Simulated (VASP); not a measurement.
Cost and result of VASP (PAW) for the band gap of SiO$_{2}$ (rutile). Gaps are without spin-orbit coupling. Each level names its cell: its own relaxed one, PBE's, or the starting one. A gap is the smallest over the k-mesh and a band path; hybrids may have named points in place of the path, and GW has the mesh alone. The cost counts the self-consistent run with its band path or extra points (for GW, with the PBE run and the diagonalisation ahead of it), each on the mesh and cut-off of its row, so the ratios hold those differences too. With PBE it took about 2 core-minutes. Times come from single runs on busy shared machines, so they are rough: good to a factor of about 2.

```tsv
level	k-mesh	cut-off (eV)	band gap (eV)	cost over PBE
LDA (own cell)	6×6×9	520	(withheld)	within a factor of 2
PBE (own cell)	6×6×9	520	5.02	reference
PBEsol (own cell)	6×6×9	520	5.32	within a factor of 2
SCAN (own cell)	6×6×9	520	6.48	about 3 times
r2SCAN (own cell)	6×6×9	520	6.48	about 3 times
```

Question: Some entries are withheld; supply them.

Answer: 
- LDA (own cell), band gap (eV): 5.76

Left out are levels that failed, ran on another kind of processor or have no fit band path; at most nine are shown.

The compound is SiO2 in the rutile structure, stishovite, a high-pressure form.
